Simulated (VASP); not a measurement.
# Li2Pd: structure and properties in VASP, part 2 of 4

Aim: relax Li2Pd, then compute properties on the relaxed cell. The start is a cell from a database of measured crystal structures.

VASP 6.6.1; r2SCAN with rVV10; plane waves and PAW (Li_sv, Pd).

Still holding for the runs below: The k-mesh is coarse for a metal.

So far. Step 2 (Relaxing cell and atoms (r2SCAN + rVV10)): It ends with forces that vanish by symmetry and a pressure of -0.05 GPa. The volume lies -2.8 % from that of the database's start, which holds the thermal and zero-point expansion of its experiment. The relaxed cell has a = 4.189, c = 2.691 Å (conventional setting).

## Step 3: Second relaxation

A relaxation keeps the plane waves of the cell it began with, so it is repeated from the new cell, on a basis made for it.

The input, INCAR:

```
SYSTEM = Li2Pd
PREC = Accurate
ENCUT = 650
EDIFF = 1E-06
NELM = 100
ISMEAR = 1
SIGMA = 0.2
LREAL = .FALSE.
ALGO = Normal
METAGGA = R2SCAN
LUSE_VDW = .TRUE.
IVDW_NL = 2
BPARAM = 11.95
CPARAM = 0.0093
LASPH = .TRUE.
NBANDS = 14
LORBIT = 11
LWAVE = .FALSE.
LCHARG = .FALSE.
KPAR = 2
IBRION = 2
NSW = 60
ISIF = 3
EDIFFG = -0.01
```

The input, POSCAR:

```
Li2Pd
1.0
    4.1891183705      0.0000000000      0.0000000000
   -2.0945591853      3.6278829284      0.0000000000
    0.0000000000      0.0000000000      2.6905706964
Li Pd
2 1
Direct
    0.3333333333      0.6666666667      0.5000000000
    0.6666666667      0.3333333333      0.5000000000
    0.0000000000      0.0000000000      0.0000000000
```

The input, KPOINTS:

```
Automatic mesh
0
Gamma
7 7 10
0 0 0
```

The projector-augmented-wave data sets are Li_sv and Pd (PBE family, release 64).

Command:

```
> mpirun -np 2 vasp_std
```

Log:

```text
[banner, memory and clock lines left out]
running    2 mpi-ranks, on    1 nodes
 distrk:  each k-point on    1 cores,    2 groups
 distr:  one band on    1 cores,    1 groups

 POSCAR found type information on POSCAR LiPd
 POSCAR found :  2 types and       3 ions
 [... a notice as in an earlier step ...]

 [... a notice as in an earlier step ...]

 LDA part: xc-table for (None), standard interpolation
 POSCAR, INCAR and KPOINTS ok, starting setup
 FFT: planning ... GRIDC
 FFT: planning ... GRID_SOFT
 FFT: planning ... GRID
 WAVECAR not read
 entering main loop
       N       E                     dE             d eps       ncg     rms          rms(c)
Total rVV10 correction in eV:      0.5349352    20.0311790
Total rVV10 correction in eV:      0.5349352    20.0311790
DAV:   1     0.708315359248E+02    0.70832E+02   -0.82971E+03  1344   0.140E+03
DAV:   2    -0.237117958252E+02   -0.94543E+02   -0.85697E+02  1500   0.292E+02
DAV:   3    -0.324399391942E+02   -0.87281E+01   -0.85095E+01  2592   0.591E+01
DAV:   4    -0.325978697270E+02   -0.15793E+00   -0.15745E+00  1586   0.111E+01
DAV:   5    -0.326015138962E+02   -0.36442E-02   -0.36440E-02  1918   0.128E+00    0.657E+00
Total rVV10 correction in eV:      0.5188255    20.0311789
Total rVV10 correction in eV:      0.5188255    20.0311789
DAV:   6    -0.287136754164E+02    0.38878E+01   -0.58612E+00  1650   0.256E+01    0.424E+00
Total rVV10 correction in eV:      0.5253159    20.0311789
Total rVV10 correction in eV:      0.5253159    20.0311789
DAV:   7    -0.282675480887E+02    0.44613E+00   -0.77913E-01  1484   0.951E+00    0.920E-01
Total rVV10 correction in eV:      0.5266489    20.0311789
Total rVV10 correction in eV:      0.5266489    20.0311789
DAV:   8    -0.282488862378E+02    0.18662E-01   -0.10866E-01  1746   0.290E+00    0.559E-01
Total rVV10 correction in eV:      0.5255880    20.0311789
Total rVV10 correction in eV:      0.5255880    20.0311789
DAV:   9    -0.282502510319E+02   -0.13648E-02   -0.15841E-02  1828   0.114E+00    0.193E-01
Total rVV10 correction in eV:      0.5251103    20.0311789
Total rVV10 correction in eV:      0.5251103    20.0311789
DAV:  10    -0.282497473970E+02    0.50363E-03   -0.30100E-03  1614   0.602E-01    0.804E-02
Total rVV10 correction in eV:      0.5252479    20.0311789
Total rVV10 correction in eV:      0.5252479    20.0311789
DAV:  11    -0.282496988139E+02    0.48583E-04   -0.61095E-04  1560   0.240E-01    0.199E-02
Total rVV10 correction in eV:      0.5252184    20.0311789
Total rVV10 correction in eV:      0.5252184    20.0311789
DAV:  12    -0.282496973802E+02    0.14337E-05   -0.39325E-05  1608   0.716E-02    0.509E-03
Total rVV10 correction in eV:      0.5252285    20.0311789
Total rVV10 correction in eV:      0.5252285    20.0311789
DAV:  13    -0.282497376248E+02   -0.40245E-04   -0.62328E-06  1602   0.221E-02    0.242E-03
Total rVV10 correction in eV:      0.5252308    20.0311789
Total rVV10 correction in eV:      0.5252308    20.0311789
DAV:  14    -0.282497549553E+02   -0.17330E-04   -0.41141E-07  1056   0.547E-03    0.449E-04
Total rVV10 correction in eV:      0.5252311    20.0311789
Total rVV10 correction in eV:      0.5252311    20.0311789
DAV:  15    -0.282497461021E+02    0.88532E-05   -0.63911E-08   828   0.249E-03    0.480E-04
Total rVV10 correction in eV:      0.5252306    20.0311789
Total rVV10 correction in eV:      0.5252306    20.0311789
DAV:  16    -0.282497457077E+02    0.39434E-06   -0.19179E-08   828   0.122E-03
Total rVV10 correction in eV:      0.5252300    20.0311789
Total rVV10 correction in eV:      0.5252300    20.0311789
Total rVV10 correction in eV:      0.5252306    20.0311789
Total rVV10 correction in eV:      0.5252306    20.0311789
   1 F= -.28249746E+02 E0= -.28249029E+02  d E =-.282497E+02
 curvature:   0.00 expect dE= 0.000E+00 dE for cont linesearch  0.000E+00
 trial: gam= 0.00000 g(F)=  0.640E-47 g(S)=  0.236E-04 ort = 0.000E+00 (trialstep = 0.100E+01)
 search vector abs. value=  0.236E-04
 reached required accuracy - stopping structural energy minimisation
```

Wall time 63 s (2 MPI ranks of Intel Xeon 6975P-C (Granite Rapids), shared host); peak memory 0.62 GiB; 1.8 min of CPU time.

Parts of OUTCAR (step 3):

```text
  LATTYP: Found a hexagonal cell.
 ALAT       =     4.1891183705
 C/A-ratio  =     0.6422761208

The static configuration has the point symmetry D_6h.

 Found     48 irreducible k-points:

   ENCUT  =  650.0 eV  47.77 Ry    6.91 a.u.   8.71  8.71  5.59*2*pi/ulx,y,z

   NELECT =      16.0000    total number of electrons

 E-fermi :   4.6801

 k-point     1 :       0.0000    0.0000    0.0000
  band No.  band energies     occupation
    ...
      4       0.7970      2.00000
      5       1.5131      2.00000
      6       1.5131      2.00000
      7       3.5705      2.00000
      8       3.5705      2.00000
      9       9.0742      0.00000
     10       9.0742      0.00000
     11      10.8109      0.00000
     12      10.8110      0.00000
     13      14.7448      0.00000
    ...

 k-point     2 :       0.1429    0.0000    0.0000
  band No.  band energies     occupation
    ...
      4       0.8412      2.00000
      5       1.5119      2.00000
      6       1.6335      2.00000
      7       3.5529      2.00000
      8       3.5669      2.00000
      9       7.5184     -0.00000
     10       7.9479     -0.00000
     11      11.7541      0.00000
     12      12.2399      0.00000
     13      15.2306      0.00000
    ...

  Total       -0.0255475     -0.0255475      0.0127234      0.0000000      0.0000000      0.0000000
  in kB       -1.0010111     -1.0010111      0.4985309      0.0000000      0.0000000      0.0000000
  external PRESSURE =      -0.5011637 kB  Pullay stress =       0.0000000 kB

  energy-cutoff  :      650.00
  volume of cell :       40.89
      direct lattice vectors                 reciprocal lattice vectors
     4.189118371  0.000000000  0.000000000     0.238713713  0.137821426  0.000000000
    -2.094559185  3.627882928  0.000000000     0.000000000  0.275642853  0.000000000
     0.000000000  0.000000000  2.690570696     0.000000000  0.000000000  0.371668361

 POSITION                                       TOTAL-FORCE (eV/Angst)
 -----------------------------------------------------------------------------------
     -0.00000      2.41859      1.34529         0.000000      0.000000     -0.000000
      2.09456      1.20929      1.34529        -0.000000     -0.000000      0.000000
      0.00000      0.00000      0.00000         0.000000      0.000000      0.000000
 -----------------------------------------------------------------------------------
    total drift:                                0.000000      0.000000     -0.000000

  FREE ENERGIE OF THE ION-ELECTRON SYSTEM (eV)
  ---------------------------------------------------
  free  energy   TOTEN  =       -28.2497457077 eV

  energy  without entropy=      -28.2475965418  energy(sigma->0) =      -28.24902932

 total charge
# of ion       s       p       d       tot
------------------------------------------
    1        2.036   0.025   0.000   2.061
    2        2.036   0.025   0.000   2.061
    3        0.608   0.299   8.576   9.483
--------------------------------------------------
tot          4.680   0.349   8.576  13.605

[... 4 parts as in an earlier step ...]

[... 7 further parts left out ...]
```

CONTCAR:

```
Li2Pd
   1.00000000000000
     4.1891183705000001    0.0000000000000000    0.0000000000000000
    -2.0945591853000001    3.6278829284000000    0.0000000000000000
     0.0000000000000000    0.0000000000000000    2.6905706964000000
  Li              Pd
     2     1
Direct
     0.3333333332999970    0.6666666667000030    0.5000000000000000
     0.6666666667000030    0.3333333332999970    0.5000000000000000
     0.0000000000000000    0.0000000000000000    0.0000000000000000
```

Little changed from the start: no atom moved by 0.005 Å and no cell edge by 0.1 %.

This step gave:

| Property | Result |
| --- | --- |
| pressure | -0.05012 GPa |
| SCF cycles over all ionic steps | 16 |

It ends with forces that vanish by symmetry and a pressure of -0.05 GPa. The volume moved by under 0.01 %: the run met its threshold at the first step.

## Step 4: Density, ELF and potential (r2SCAN + rVV10)

The relaxed cell gets a fresh self-consistent run, on a basis set for its own volume, to fix the density and to check the remaining stress.

Edit INCAR of step 3 so:

```diff
@@ -18,7 +18,5 @@
 LWAVE = .FALSE.
-LCHARG = .FALSE.
-KPAR = 2
-IBRION = 2
-NSW = 60
-ISIF = 3
-EDIFFG = -0.01
+LCHARG = .TRUE.
+ISIF = 2
+LELF = .TRUE.
+LVHAR = .TRUE.
```

POSCAR is that of step 3.

KPOINTS is that of step 3.

Command:

```
> mpirun -np 2 vasp_std
```

Log:

```text
[banner, memory and clock lines left out]
running    2 mpi-ranks, on    1 nodes
 distrk:  each k-point on    2 cores,    1 groups
 distr:  one band on    1 cores,    2 groups

 POSCAR found type information on POSCAR LiPd
 POSCAR found :  2 types and       3 ions
 [... a notice as in an earlier step ...]

 [... a notice as in an earlier step ...]

 LDA part: xc-table for (None), standard interpolation
 POSCAR, INCAR and KPOINTS ok, starting setup
 FFT: planning ... GRIDC
 FFT: planning ... GRID_SOFT
 FFT: planning ... GRID
 WAVECAR not read
 entering main loop
       N       E                     dE             d eps       ncg     rms          rms(c)
Total rVV10 correction in eV:      0.5349352    20.0311790
DAV:   1     0.708315359249E+02    0.70832E+02   -0.82971E+03  1344   0.140E+03
DAV:   2    -0.237117958253E+02   -0.94543E+02   -0.85697E+02  1500   0.292E+02
DAV:   3    -0.324399391943E+02   -0.87281E+01   -0.85095E+01  2592   0.591E+01
DAV:   4    -0.325978697271E+02   -0.15793E+00   -0.15745E+00  1586   0.111E+01
DAV:   5    -0.326015138963E+02   -0.36442E-02   -0.36440E-02  1918   0.128E+00    0.657E+00
Total rVV10 correction in eV:      0.5188255    20.0311789
[... 1 cycle as in an earlier step ...]
Total rVV10 correction in eV:      0.5253159    20.0311789
[... 1 cycle as in an earlier step ...]
Total rVV10 correction in eV:      0.5266489    20.0311789
DAV:   8    -0.282488862377E+02    0.18662E-01   -0.10866E-01  1746   0.290E+00    0.559E-01
Total rVV10 correction in eV:      0.5255880    20.0311789
DAV:   9    -0.282502510318E+02   -0.13648E-02   -0.15841E-02  1828   0.114E+00    0.193E-01
Total rVV10 correction in eV:      0.5251103    20.0311789
DAV:  10    -0.282497473967E+02    0.50364E-03   -0.30100E-03  1614   0.602E-01    0.804E-02
Total rVV10 correction in eV:      0.5252479    20.0311789
DAV:  11    -0.282496988143E+02    0.48582E-04   -0.61095E-04  1560   0.240E-01    0.199E-02
Total rVV10 correction in eV:      0.5252184    20.0311789
DAV:  12    -0.282496973799E+02    0.14344E-05   -0.39325E-05  1608   0.716E-02    0.509E-03
Total rVV10 correction in eV:      0.5252285    20.0311789
DAV:  13    -0.282497376253E+02   -0.40245E-04   -0.62328E-06  1602   0.221E-02    0.242E-03
Total rVV10 correction in eV:      0.5252308    20.0311789
DAV:  14    -0.282497549551E+02   -0.17330E-04   -0.41140E-07  1056   0.547E-03    0.449E-04
Total rVV10 correction in eV:      0.5252311    20.0311789
DAV:  15    -0.282497461021E+02    0.88530E-05   -0.63911E-08   828   0.249E-03    0.480E-04
Total rVV10 correction in eV:      0.5252306    20.0311789
DAV:  16    -0.282497457078E+02    0.39433E-06   -0.19180E-08   828   0.122E-03
Total rVV10 correction in eV:      0.5252300    20.0311789
Total rVV10 correction in eV:      0.5252306    20.0311789
   1 F= -.28249746E+02 E0= -.28249029E+02  d E =-.214917E-02
```

Elapsed: 48 s, on 2 MPI ranks; peak memory 0.46 GiB.

Parts of OUTCAR (step 4):

```text
The static configuration has the point symmetry D_6h.

 Found     48 irreducible k-points:

   NELECT =      16.0000    total number of electrons

 E-fermi :   4.6801

  Total       -0.0255475     -0.0255475      0.0127234      0.0000000      0.0000000     -0.0000000
  in kB       -1.0010120     -1.0010120      0.4985313      0.0000000      0.0000000     -0.0000000
  external PRESSURE =      -0.5011643 kB  Pullay stress =       0.0000000 kB

 POSITION                                       TOTAL-FORCE (eV/Angst)
 -----------------------------------------------------------------------------------
     -0.00000      2.41859      1.34529         0.000000     -0.000000      0.000000
      2.09456      1.20929      1.34529        -0.000000      0.000000      0.000000
      0.00000      0.00000      0.00000        -0.000000      0.000000      0.000000
 -----------------------------------------------------------------------------------
    total drift:                                0.000000      0.000000     -0.000000

  FREE ENERGIE OF THE ION-ELECTRON SYSTEM (eV)
  ---------------------------------------------------
  free  energy   TOTEN  =       -28.2497457078 eV

[... 17 parts as in an earlier step ...]
```

Numbers from this step:

```
electronic steps : 16
```

Valence electrons inside each PAW sphere by angular momentum. Sphere charges, by row:

```tsv
atom	s (e)	p (e)	d (e)	tot (e)
Li1	2.036	0.025	0	2.061
Li2	2.036	0.025	0	2.061
Pd3	0.608	0.299	8.576	9.483
```

Electrostatic potential energy in the ab plane at fractional z = 0.500, with atoms of Li within 0.2 Å of it. With pseudopotentials it is smooth inside the atoms' cores, unlike the true potential.

Ten even steps from '_' (-52 eV) to '@' (2 eV), each cell a mean:
```
@@@@@@@@@@@@@@@@@@@@@@@@@@@@
@@@@@@@@@@%%%%%%@@@@@@@@@@@@
@@@@@@@@##++**%%@@@@@@@@@@@@
@@@@@@##--..==%%@@@@@@@@@@@@
@@@@%%==____++%%@@@@@@@@@@@@
@@@@%%==::==%%@@@@@@@@@@@@@@
@@@@%%####%%@@@@@@%%%%%%%%@@
@@@@@@%%@@@@@@@@%%++==**%%@@
@@@@@@@@@@@@@@%%==__..++%%@@
@@@@@@@@@@@@@@##::__--##@@@@
@@@@@@@@@@@@%%##====##@@@@@@
@@@@@@@@@@@@@@%%%%%%@@@@@@@@
@@@@@@@@@@@@@@@@@@@@@@@@@@@@
@@@@@@@@@@@@@@@@@@@@@@@@@@@@
```
Columns run along a (4.2 Å; values clipped at the 3rd and 97th percentile), rows up along b (4.2 Å). Atoms in or near the plane, at fractional coordinates: Li at (0.33, 0.67), Li at (0.67, 0.33).

ELF in the ab plane at fractional z = 0.500, with atoms of Li within 0.2 Å of it. It is the smooth field of the valence electrons, not physical close to the nuclei.

Ten even steps from '0' (0.14 × 1e-1) to '9' (9.63 × 1e-1), each cell a mean:
```
22333100133322
23320000133322
33201420033333
33007960133333
31059940133333
10069600111011
00001000000000
10000010046200
33223300699401
33333301997103
33333200650023
22333200000233
22233300013332
22233310133322
```
Columns run along a (4.2 Å), rows up along b (4.2 Å). Atoms in or near the plane, at fractional coordinates: Li at (0.33, 0.67), Li at (0.67, 0.33).

Valence density in the ab plane at fractional z = 0.500, with atoms of Li within 0.2 Å of it. It is the smooth field of the valence electrons, not physical close to the nuclei.

Ten steps, logarithmic in the rise over the least value, from '0' (0.06 × 1e0 e/Å³) to '9' (8.37 × 1e0 e/Å³), each cell a mean:
```
22210000001222
22110000011222
11004652011122
10038972001111
00269951000110
00268720000000
00133100012200
00000000257500
00000001799600
11111003898400
12111003663011
22211001220012
22221000000122
32211000001122
```
Columns run along a (4.2 Å), rows up along b (4.2 Å). Atoms in or near the plane, at fractional coordinates: Li at (0.33, 0.67), Li at (0.67, 0.33).

In this run the pressure is -0.05 GPa, small enough to go on.

(Continued in part 3 of 4.)

[Lines on the potential files, build, host, timing and source positions are cut from VASP's logs without a mark.]

[Logs are printed without paths, hosts, clocks, repeated set-up lines and the standing remarks that a program may print on its own settings, such as how far it seeks lower states.]

[Hosts, paths, dates, database ids (printed as entryN), source tags and the programs' standing remarks are cut or masked in the printed files.]

[A measured line is paired with the nearest computed mode of its activity, which favours agreement.]

[In band tables of VASP the shares of atoms and orbitals are scaled to a sum of 1 inside the atoms' spheres.]
